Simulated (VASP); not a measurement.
All values below come from PBE GGA, VASP's PBE PAW potentials (set 64) (plane waves; VASP 6.6.1).

VASP ran on this input.

### INCAR
```
LREAL = .FALSE.   ! projection in real space or not
NELM = 100   ! most electronic steps
LASPH = .TRUE.   ! aspherical one-centre terms
LMAXMIX = 4
GGA = PE   ! PBE
SIGMA = 0.1   ! width (eV)
PREC = Accurate
IBRION = 2
LWAVE = .FALSE.
ALGO = Normal   ! blocked Davidson
SYSTEM = Rh
PSTRESS = 300   ! kbar
EDIFFG = -0.02
NSW = 40   ! most ionic steps
EDIFF = 1E-6   ! SCF stop (eV)
ISIF = 3
LCHARG = .FALSE.
ENCUT = 500
ISMEAR = 1   ! Methfessel-Paxton
```

File POSCAR:
```
Rh
1.0
  0.0000000000   1.8571971536   1.8571971536
  1.8571971536   0.0000000000   1.8571971536
  1.8571971536   1.8571971536   0.0000000000
Rh
1
Cart
  1.8571971536   3.7143943072   1.8571971536
```

KPOINTS:
```
Automatic mesh
0
Gamma
17 17 17
0 0 0
```

POTCAR, in this order: Rh_pv (PBE.64 set). Program: vasp_std.

**Question.** Predict the energy per atom (σ→0), band gap (on the k-mesh).

**Answer.** 
* **energy per atom (σ→0)**: -7.156 eV/atom
* **band gap (on the k-mesh)**: none (metal, semimetal or under 0.01 eV)

**OSZICAR**
```
...
DAV:   5    -0.763429696075E+01   -0.12086E-03   -0.12086E-03  4212   0.425E-01    0.122E+01
DAV:   6    -0.718309792634E+01    0.45120E+00   -0.96054E-01  3792   0.150E+01    0.465E+00
DAV:   7    -0.715983990645E+01    0.23258E-01   -0.33845E-02  4119   0.251E+00    0.198E+00
DAV:   8    -0.715597801630E+01    0.38619E-02   -0.46266E-03  3768   0.111E+00    0.270E-01
DAV:   9    -0.715579462434E+01    0.18339E-03   -0.15399E-04  4284   0.207E-01    0.172E-02
DAV:  10    -0.715579796278E+01   -0.33384E-05   -0.31982E-06  3896   0.256E-02    0.278E-03
DAV:  11    -0.715579801449E+01   -0.51717E-07   -0.34677E-07  2163   0.903E-03
   1 F= -.47568839E+01 E0= -.47570800E+01  d E =-.475688E+01
```

The compound is Rh in the fcc structure. It was relaxed first under an external pressure of 30 GPa. F and E0 in the last line of OSZICAR include the pressure–volume term (they are enthalpies); the energy per atom above leaves it out.
